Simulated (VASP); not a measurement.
Computed with AM05 GGA, VASP's PBE PAW potentials (set 64) (plane waves; VASP).

VASP input:

KPOINTS:
```
k-points along high-symmetry lines
15
Line-mode
Reciprocal
  0.000000   0.000000   0.000000 ! GAMMA
  0.500000  -0.500000   0.500000 ! H

  0.500000  -0.500000   0.500000 ! H
  0.000000   0.000000   0.500000 ! N

  0.000000   0.000000   0.500000 ! N
  0.000000   0.000000   0.000000 ! GAMMA

  0.000000   0.000000   0.000000 ! GAMMA
  0.250000   0.250000   0.250000 ! P

  0.250000   0.250000   0.250000 ! P
  0.500000  -0.500000   0.500000 ! H

  0.250000   0.250000   0.250000 ! P
  0.000000   0.000000   0.500000 ! N
```

File POSCAR:
```
V
1.0
 -1.4790182114   1.4790182114   1.4790182114
  1.4790182114  -1.4790182114   1.4790182114
  1.4790182114   1.4790182114  -1.4790182114
V
1
direct
  0.0000000000   0.0000000000   0.0000000000
```

**INCAR**
```
SYSTEM = V
PREC = Accurate
ENCUT = 520
EDIFF = 1E-7
NELM = 100
ALGO = Normal
LREAL = .FALSE.
LASPH = .TRUE.
ISMEAR = 0
SIGMA = 0.05
GGA = AM
LMAXMIX = 4
LWAVE = .FALSE.
LCHARG = .FALSE.
LORBIT = 11
ICHARG = 11
```

POTCAR, in this order: V_sv (PBE.64 set). Program: vasp_std. Read from the step before: CHGCAR.

Output of the run:

### OSZICAR
```
       N       E                     dE             d eps       ncg     rms          rms(c)
DAV:   1     0.854426989991E+02    0.85443E+02   -0.74997E+03  1800   0.145E+03
DAV:   2    -0.890290240280E+01   -0.94346E+02   -0.92409E+02  1852   0.370E+02
DAV:   3    -0.102947085618E+02   -0.13918E+01   -0.13666E+01  1870   0.525E+01
DAV:   4    -0.103028778569E+02   -0.81693E-02   -0.81671E-02  1892   0.424E+00
DAV:   5    -0.103029684592E+02   -0.90602E-04   -0.90603E-04  1862   0.441E-01
DAV:   6    -0.103029704809E+02   -0.20217E-05   -0.20196E-05  1864   0.616E-02
DAV:   7    -0.103029705396E+02   -0.58637E-07   -0.59675E-07  1772   0.951E-03
   1 F= -.10302971E+02 E0= -.10299233E+02  d E =-.747431E-02
```

**OUTCAR**
```
 val. band max:       10.4823654969   @ k =   0.0357  -0.0357   0.0357

 cond. band min:      10.4857255606   @ k =   0.0000   0.0000   0.0357



 k-point     1 :       0.0000    0.0000    0.0000
  band No.  band energies     occupation
      1     -53.2492      2.00000
      2     -26.6552      2.00000
      3     -26.6552      2.00000
      4     -26.6552      2.00000
      5       3.3940      2.00000
      6      10.4902      0.88191
      7      10.4902      0.88189
      8      10.4902      0.88188
      9      12.5836      0.00000
     10      12.5836      0.00000

 k-point     2 :       0.0357   -0.0357    0.0357
  band No.  band energies     occupation
      1     -53.2434      2.00000
      2     -26.6743      2.00000
      3     -26.6634      2.00000
      4     -26.6634      2.00000
      5       3.5016      2.00000
      6      10.4824      1.05846
      7      10.4824      1.05844
      8      10.5289      0.21350
      9      12.4948      0.00000
     10      12.6168      0.00000

 k-point     3 :       0.0714   -0.0714    0.0714
  band No.  band energies     occupation
      1     -53.2263      2.00000
      2     -26.7290      2.00000
      3     -26.6877      2.00000
      4     -26.6877      2.00000
      5       3.8173      2.00000
      6      10.4652      1.42373
      7      10.4652      1.42371
      8      10.6438      0.00001
      9      12.2355      0.00000
     10      12.7124      0.00000

 k-point     4 :       0.1071   -0.1071    0.1071
  band No.  band energies     occupation
      1     -53.1991      2.00000
      2     -26.8120      2.00000
      3     -26.7272      2.00000
      4     -26.7272      2.00000
      5       4.3202      2.00000
      6      10.4558      1.59000
      7      10.4558      1.58999
      8      10.8310      0.00000
      9      11.8271      0.00000
     10      12.8591      0.00000

 k-point     5 :       0.1429   -0.1429    0.1429
  band No.  band energies     occupation
...
```

The density is held fixed in this step, so its total energy and stress have no physical meaning. The Fermi level and occupations come from the k-points on the path alone, not from a mesh over the whole zone, so they aren't those of the bulk. The band edges printed from them don't show a gap: V is a metal.

The compound is V in the bcc structure. It was relaxed first, which changed the volume by -7 %. The run is not spin-polarised, so no magnetic state was tried.
